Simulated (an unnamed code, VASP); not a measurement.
# GaAs (GaAs, zinc blende at a = 5.63 A) in two plane-wave programs

Aim: how closely do two programs agree when they are given the same cell, functional and k mesh? The cell is taken from a series of runs on this material, whose earlier steps may have relaxed, scaled, displaced or heated it; both programs get it as it stands.

Program: the unnamed code. Level of theory: plane waves, with VASP 6.6.1 beside it; LDA. Results are calculated unless marked as measured.

### 1. Starting point

The structure is cubic, space group F-43m (No. 216). Conventional cell: a = 5.630 Å, b = 5.630 Å, c = 5.630 Å, α = 90.00°, β = 90.00°, γ = 90.00°. Nearest to Ga lie 4 As at 2.44 Å. Nearest to As lie 4 Ga at 2.44 Å. Farther neighbours are not listed.

Structure file:

```xyz
4
Lattice="5.6300 0.0000 0.0000 0.0000 3.9810 0.0000 0.0000 0.0000 3.9810" Properties=species:S:1:pos:R:3 pbc="T T T"
Ga    0.0000    0.0000    0.0000
Ga    2.8150    1.9905    1.9905
As    1.4075    1.9905    0.0000
As    4.2225    0.0000    1.9905
```

### 2. VASP: single point, LDA

With cell and atoms fixed, the geometry can't cause a difference; cores, projectors, grids and the points listed under the comparison can.

Lines of VASP's logs that name or quote its potential files are left out.

The input, INCAR:

```
SYSTEM = GaAs
PREC = Accurate
ENCUT = 400
EDIFF = 1E-06
NELM = 120
ISMEAR = -1
SIGMA = 0.02
LREAL = .FALSE.
ALGO = Normal
GGA = PW92
NBANDS = 24
LORBIT = 11
LWAVE = .FALSE.
LCHARG = .FALSE.
ISIF = 2
LASPH = .TRUE.
GGA_COMPAT = .FALSE.
EFERMI = MIDGAP
KPAR = 4
```

The input, POSCAR:

```
GaAs
1.0
    5.6300000000      0.0000000000      0.0000000000
    0.0000000000      3.9810111781      0.0000000000
    0.0000000000      0.0000000000      3.9810111781
Ga As
2 2
Direct
    0.0000000000      0.0000000000      0.0000000000
    0.5000000000      0.5000000000      0.5000000000
    0.2500000000      0.5000000000      0.0000000000
    0.7500000000      0.0000000000      0.5000000000
```

The input, KPOINTS:

```
Automatic mesh
0
Gamma
6 8 8
0 0 0
```

PAW data sets: Ga_d and As (LDA family, release 64).

Run with:

```
$ mpirun -np 4 vasp_std
```

Numbers of over 12 decimals in the logs are rounded to 6 here.

Output:

```text
[banner, memory and clock lines left out]
running    4 mpi-ranks, on    1 nodes
 distrk:  each k-point on    1 cores,    4 groups
 distr:  one band on    1 cores,    1 groups

 POSCAR found type information on POSCAR GaAs
 POSCAR found :  2 types and       4 ions
|                                                                             |
|               ----> ADVICE to this user running VASP <----                  |
|                                                                             |
|     You enforced a specific xc type in the INCAR file but a different       |
|     [... a line on the potential file left out ...]
|     I HOPE YOU KNOW WHAT YOU ARE DOING!                                     |
|                                                                             |

 LDA part: xc-table for (Slater(with rela. corr.)+PW92), standard interpolation
 POSCAR, INCAR and KPOINTS ok, starting setup
 FFT: planning ... GRIDC
 FFT: planning ... GRID_SOFT
 FFT: planning ... GRID
 WAVECAR not read
 entering main loop
       N       E                     dE             d eps       ncg     rms          rms(c)
DAV:   1     0.206805168899E+03    0.20681E+03   -0.15536E+04  3024   0.182E+03
DAV:   2     0.169935856143E+01   -0.20511E+03   -0.19981E+03  3272   0.391E+02
DAV:   3    -0.191892729561E+02   -0.20889E+02   -0.20799E+02  3480   0.108E+02
DAV:   4    -0.197168982263E+02   -0.52763E+00   -0.52735E+00  3504   0.193E+01
DAV:   5    -0.197270496403E+02   -0.10151E-01   -0.10148E-01  3480   0.233E+00    0.428E+00
DAV:   6    -0.193528827671E+02    0.37417E+00   -0.57219E-01  4240   0.108E+01    0.243E+00
DAV:   7    -0.192718090094E+02    0.81074E-01   -0.25200E-01  3472   0.283E+00    0.711E-01
DAV:   8    -0.192668224210E+02    0.49866E-02   -0.36896E-02  3472   0.246E+00    0.172E-01
DAV:   9    -0.192665909994E+02    0.23142E-03   -0.40784E-03  3864   0.106E+00    0.689E-02
DAV:  10    -0.192665864241E+02    0.45752E-05   -0.39349E-04  3560   0.176E-01    0.285E-02
DAV:  11    -0.192665988232E+02   -0.12399E-04   -0.59858E-05  4216   0.843E-02    0.914E-03
DAV:  12    -0.192665968364E+02    0.19868E-05   -0.13382E-05  3360   0.386E-02    0.647E-03
DAV:  13    -0.192665971291E+02   -0.29274E-06   -0.42548E-06  2808   0.819E-03
   1 F= -.19266597E+02 E0= -.19266597E+02  d E =-.107378E-06
```

Hardware: 4 MPI ranks of Intel Xeon Platinum 8259CL at 2.50GHz (Skylake/Cascade Lake), shared host.

Parts of OUTCAR (step 2):

```text
ion  position               nearest neighbor table
   1  0.000  0.000  0.000-   3 2.44   4 2.44   4 2.44   3 2.44
   2  0.500  0.500  0.500-   3 2.44   4 2.44   3 2.44   4 2.44
   3  0.250  0.500  0.000-   1 2.44   2 2.44   2 2.44   1 2.44
   4  0.750  0.000  0.500-   1 2.44   2 2.44   1 2.44   2 2.44

  LATTYP: Found a simple tetragonal cell.
 ALAT       =     3.9810111781
 C/A-ratio  =     1.4142135624

 Subroutine GETGRP returns: Found  8 space group operations
 (whereof  8 operations were pure point group operations)

The static configuration has the point symmetry D_2d.

 Found     60 irreducible k-points:

   k-points           NKPTS =     60   k-points in BZ     NKDIM =     60   number of bands    NBANDS=     24

   dimension x,y,z NGX =    40 NGY =   28 NGZ =   28
   dimension x,y,z NGXF=    80 NGYF=   56 NGZF=   56

   ENCUT  =  400.0 eV  29.40 Ry    5.42 a.u.   9.18  6.49  6.49*2*pi/ulx,y,z

   NELECT =      36.0000    total number of electrons

 k-points in reciprocal lattice and weights: Automatic mesh
   0.00000000  0.00000000  0.00000000       0.003
   0.16666667  0.00000000  0.00000000       0.005
   0.33333333  0.00000000  0.00000000       0.005
   0.50000000  0.00000000  0.00000000       0.003
   0.00000000  0.12500000  0.00000000       0.010
   0.16666667  0.12500000  0.00000000       0.021
   0.33333333  0.12500000  0.00000000       0.021
   0.50000000  0.12500000  0.00000000       0.010
   0.00000000  0.25000000  0.00000000       0.010
[...]
0.33333333  0.50000000  0.50000000       0.005
   0.50000000  0.50000000  0.50000000       0.003

 average (electrostatic) potential at core
       1 -67.4242       2 -67.4242       3 -53.6832       4 -53.6832

 E-fermi :   4.1496

 k-point     1 :       0.0000    0.0000    0.0000
  band No.  band energies     occupation
    ...
     14       1.1929      2.00000
     15       1.1929      2.00000
     16       3.9256      1.99997
     17       3.9262      1.99997
     18       3.9262      1.99997
     19       4.3502      0.00009
     20       5.2488      0.00000
     21       5.4731      0.00000
     22       7.6046      0.00000
     23       7.6047      0.00000
    ...

 k-point     2 :       0.1667    0.0000    0.0000
  band No.  band energies     occupation
    ...
     14       1.3094      2.00000
     15       1.3094      2.00000
     16       2.6159      2.00000
     17       3.5831      2.00000
     18       3.5831      2.00000
     19       5.2101      0.00000
     20       5.6276      0.00000
     21       5.8051      0.00000
     22       7.2300      0.00000
     23       8.0821      0.00000
    ...

 k-point     3 :       0.3333    0.0000    0.0000
  band No.  band energies     occupation
    ...
     14       1.1593      2.00000
     15       1.6520      2.00000
     16       1.6520      2.00000
     17       2.8869      2.00000
     18       2.8869      2.00000
     19       5.3782      0.00000
     20       6.3701      0.00000
     21       6.4653      0.00000
     22       6.9660      0.00000
     23       9.1748      0.00000
    ...

  Total       -0.5637079     -0.5293493     -0.5293493      0.0000000      0.0000000      0.0000000
  in kB      -10.1220736     -9.5051237     -9.5051237      0.0000000      0.0000000      0.0000000
  external PRESSURE =      -9.7107737 kB  Pullay stress =       0.0000000 kB

  energy-cutoff  :      400.00
  volume of cell :       89.23
      direct lattice vectors                 reciprocal lattice vectors
     5.630000000  0.000000000  0.000000000     0.177619893  0.000000000  0.000000000
     0.000000000  3.981011178  0.000000000     0.000000000  0.251192462  0.000000000
     0.000000000  0.000000000  3.981011178     0.000000000  0.000000000  0.251192462

 POSITION                                       TOTAL-FORCE (eV/Angst)
 -----------------------------------------------------------------------------------
      0.00000      0.00000      0.00000        -0.000000      0.000000     -0.000000
      2.81500      1.99051      1.99051        -0.000000     -0.000000     -0.000000
      1.40750      1.99051      0.00000         0.000000      0.000000      0.000000
      4.22250      0.00000      1.99051         0.000000      0.000000      0.000000
 -----------------------------------------------------------------------------------
    total drift:                                0.000001      0.000000     -0.000000

  FREE ENERGIE OF THE ION-ELECTRON SYSTEM (eV)
  ---------------------------------------------------
  free  energy   TOTEN  =       -19.2665971291 eV

  energy  without entropy=      -19.2665970217  energy(sigma->0) =      -19.26659708

 total charge
# of ion       s       p       d       tot
------------------------------------------
    1        0.895   0.819   9.995  11.709
    2        0.895   0.819   9.995  11.709
    3        1.218   1.603   0.032   2.852
    4        1.218   1.603   0.032   2.852
--------------------------------------------------
tot          4.225   4.843  20.055  29.122

[... 3 further parts left out ...]
```

The run ends at a pressure of -0.97 GPa.

### 3. The unnamed code: single point, LDA

The unnamed code runs on its default PAW (the set named soft_2) files.

The same cell, functional (in two slightly different forms), mesh and smearing now go to the unnamed code, which takes its cutoff from its data sets.

The input, input.yaml:

```yaml
crystal:
  lattice:
    - [5.63, 0.0, 0.0]
    - [0.0, 3.9810111781, 0.0]
    - [0.0, 0.0, 3.9810111781]
  atoms:
    - { symbol: Ga, position: [0.0, 0.0, 0.0] }
    - { symbol: As, position: [0.25, 0.5, 0.0] }
    - { symbol: Ga, position: [0.5, 0.5, 0.5] }
    - { symbol: As, position: [0.75, 0.0, 0.5] }
kpoints:
  mp_grid: { grid: [6, 8, 8] }
hamiltonian:
  xc: lda
scf:
  occupations: { method: fermi_dirac, width: 0.02 }
  convergence: { dr2_threshold: 1.0e-08 }
output:
  eigenvalues: true
checkpoint:
  write: az.a.run
  compress: false
  write_wavefunctions: false
```

Run with:

```
$ dft run input.yaml --threads 4 --pin off --max-ram 16384MiB --backend cpu --events-out ev --progress --plain --runs-dir out
```

Output:

```text
Engine: dft, aarch64-unknown-linux-gnu
Pseudopotentials: kind: paw
Pseudopotential: Ga, paw, valence charge 13, recommended cutoff 420 eV (normal), Ga.paw
Pseudopotential: As, paw, valence charge 15, recommended cutoff 420 eV (normal), As.paw
Functional definition: SPW92
  exchange = slater_x
  correlation = pw_c
Crystal: 4 atoms, lattice volume = 89.227 Å³
Basis set: ecut = 420 eV, 1739 PW (Γ)
Bands: 34, of which v1, the nominal top of the filled ones, is band 28 counted from 1 (27 counted from 0)
Symmetry: 16 space group operations
Space group: F-43m (ITA 216), of the structure as read, at distance tolerance 4.5e-5 Å
k-points: 60 of 384 (time reversal used)
Non-local potential: Ga, projectors of the file, l = 0: 2, l = 1: 2, l = 2: 3, l = 3: 1
Non-local potential: As, projectors of the file, l = 0: 2, l = 1: 2, l = 2: 3, l = 3: 1
PAW form: soft (Blöchl's): semilocal exchange-correlation on the pseudo side does not see the compensation charge
PAW frozen core: Ga, regenerated for the run's functional, and the local potential with it (the file was generated under x = pbe(κ = 0.804, μ = 0.219515), c = pbe(β = 0.066725))
PAW frozen core: As, regenerated for the run's functional, and the local potential with it (the file was generated under x = pbe(κ = 0.804, μ = 0.219515), c = pbe(β = 0.066725))
PAW one-centre angular grid: Ga, 590 points (default); XC on 64 Gauss nodes
PAW one-centre angular grid: As, 590 points (default); XC on 64 Gauss nodes
Initial density: superposition of atomic densities (neutral atoms: chi_scale 0, normalization atom), corrected by the library's trained network
Initial wavefunctions: pseudopotential atomic-orbital guess
Functional: x = slater, c = lda
SCF iter   1: F=—  HF=-16962.594332 eV  |F-HF|=—  |Δ(HF+E_count)|=         —  Δρ=5.17e-3  dr2=1.58e-2  ethr=1.77e-3  ⟨swp⟩=6.1  Hψ=7510  notcnv=0
preconditioner: auto → Resta (q_TF=auto, 2.524 Å⁻¹)  ε∞=3.6  [insulator: Δε(μ)=0.351 eV  Ē_g=14.710 eV  σ=0.020 eV  W_gap=1.00  n_scr=28 (ndim 8)  ℏωp=23.6 eV  f_vac=0.086  D(μ)=0.00/eV (n_scr^D=0)  ε∞_Penn≈3.6]
SCF iter   2: F=—  HF=-16962.588182 eV  |F-HF|=—  |Δ(HF+E_count)|=   6.15e-3  Δρ=2.92e-3  dr2=4.04e-3  ethr=2.81e-5  ⟨swp⟩=2.8  Hψ=4119  notcnv=0  defer=108
SCF iter   3: F=—  HF=-16962.587753 eV  |F-HF|=—  |Δ(HF+E_count)|=   4.28e-4  Δρ=6.18e-4  dr2=3.20e-4  ethr=7.22e-6  ⟨swp⟩=2.0  Hψ=2717  notcnv=0  defer=48
automatic band count: iteration 3 solves 33 bands in place of 34: the levels show a gap, and the empty bands left out lie too high to hold charge; the band table lists the bands solved (type scf.n_extra_bands for more)
SCF iter   4: F=—  HF=-16962.587638 eV  |F-HF|=—  |Δ(HF+E_count)|=   1.15e-4  Δρ=2.47e-4  dr2=5.71e-5  ethr=5.71e-7  ⟨swp⟩=2.2  Hψ=3142  notcnv=0  defer=48
SCF iter   5: F=—  HF=-16962.587626 eV  |F-HF|=—  |Δ(HF+E_count)|=   1.22e-5  Δρ=9.41e-5  dr2=1.00e-5  ethr=1.02e-7  ⟨swp⟩=2.0  Hψ=2612  notcnv=0  defer=48
SCF iter   6: F=—  HF=-16962.587626 eV  |F-HF|=—  |Δ(HF+E_count)|=   7.01e-8  Δρ=1.52e-5  dr2=2.40e-7  ethr=1.79e-8  ⟨swp⟩=2.0  Hψ=2340  notcnv=0  defer=48
SCF iter   7: F=—  HF=-16962.587626 eV  |F-HF|=—  |Δ(HF+E_count)|=   2.87e-8  Δρ=3.15e-6  dr2=5.85e-9  ethr=1.79e-11  ⟨swp⟩=4.8  Hψ=6662  notcnv=0
SCF iter   8: F=-16962.587626 eV  HF=-16962.587626 eV  |F-HF|=1.16e-9  |Δ(HF+E_count)|=   2.03e-9  Δρ=8.83e-7  dr2=3.83e-10  ethr=1.04e-11  ⟨swp⟩=3.0  Hψ=5110  notcnv=0
SCF 1 converged in 8 iterations: F = -16962.587626 eV  dr2 = 3.83e-10
  greatest PAW one-centre occupation: 0.999 electrons in one spin orbital (limit 2), on the As atom at site 3 (counted from 0), in its partial waves of l = 2
SCF converged after 8 iterations
Free energy (F): -16962.587626 eV
Harris-Foulkes:  -16962.587626 eV  (|F-HF|=1.16e-9)
Internal energy: -16962.587626 eV  (E = F + TS)
E sigma→0 (E₀):  -16962.587626 eV
Entropy (-TS):   -0.000000 eV (-0.000 meV/atom)
Fermi energy:    8.242534 eV
--- Per-component energies (eV) ---
  E_band       = -639.427113
  E_kinetic    = 441.074236
  E_local      = -7817.156061  (includes V_loc(G=0)·N_el)
  E_nonlocal   = -477.169569
  E_hartree    = 3932.830718
  E_xc         = -296.200510
  E_vxc        = -277.242523  (∫ρ·V_xc dr)
  E_paw        = -7333.397031  (= ΣΔE_a)
  E_vpaw       = -374.596378  (= ΣTr[D̂ρ^β])
  E_aug_tail   = -0.000173  (compensation charges beyond the density's cutoff)
  E_ewald      = -5420.176656
  E_core_change = 7.607420  (= ΣΔE_core)
  E_smearing   = -0.000000  (= −TS)
  E_closure    = -0.000000  (closes the sum)
  Σ components = -16962.587626   (vs F -16962.587626, Δ=0.00e0)
--- Band table (eV; the first three rows and the last of 60) ---
  k-point 0: bands = [... 24 lower, 5.3137, 8.0413, 8.0419, 8.0419, 8.4203, 9.3700, 9.5936, 11.7328, ... 1 higher]
  k-point 1: bands = [... 24 lower, 5.4236, 6.4948, 7.6267, 7.9778, 9.5673, 9.5746, 10.5155, 11.7463, ... 1 higher]
  k-point 2: bands = [... 24 lower, 4.8275, 5.7405, 6.6400, 7.7572, 9.8910, 10.2606, 12.0438, 12.2133, ... 1 higher]
  k-point 59: bands = [... 24 lower, 4.4275, 4.4275, 4.6176, 4.6176, 12.6359, 12.6359, 12.6863, 12.6863, ... 1 higher]
```

It took 4.6 s on 4 threads of Arm Neoverse V1, shared host; peak memory 0.42 GiB.

### 4. Comparison

Known differences besides the potentials themselves: the data sets hold 56 valence electrons in the unnamed code (on its default PAW (the set named soft_2) files) and 36 in VASP; the cutoff is 420 eV in the unnamed code and 400 eV in VASP; VASP's log shows a relativistic correction to its local exchange, the unnamed code's none. Total energies have different zeros and are not compared.

Compared:

```csv
quantity,unnamed code,VASP,difference
gap on the k mesh (eV),0.378,0.424,-0.046
```

A gap on the mesh is an upper bound, since the band edges may lie between its points.

### 5. Outcome

| Quantity | Value |
| --- | --- |
| difference in gap on the k mesh (single point, LDA) | -0.046 eV |

What this shows: The difference in gap on the k mesh is -0.046 eV (single point, LDA), within the 0.08 eV picked in this series as the mark of a large difference. The data sets hold unlike numbers of valence electrons (56 in the unnamed code and 36 in VASP), so part of the differences may come from the potentials. How closely two codes agree says nothing of how well the functional describes the real material.

[Lines on the potential files, build, host, timing and source positions are cut from VASP's logs without a mark.]

[Logs are printed without paths, hosts, clocks, repeated set-up lines and the standing remarks that a program may print on its own settings, such as how far it seeks lower states.]

[Hosts, paths, dates, database ids (printed as entryN), source tags and the programs' standing remarks are cut or masked in the printed files.]

[VASP runs that did not converge can be left out without a line of their own.]
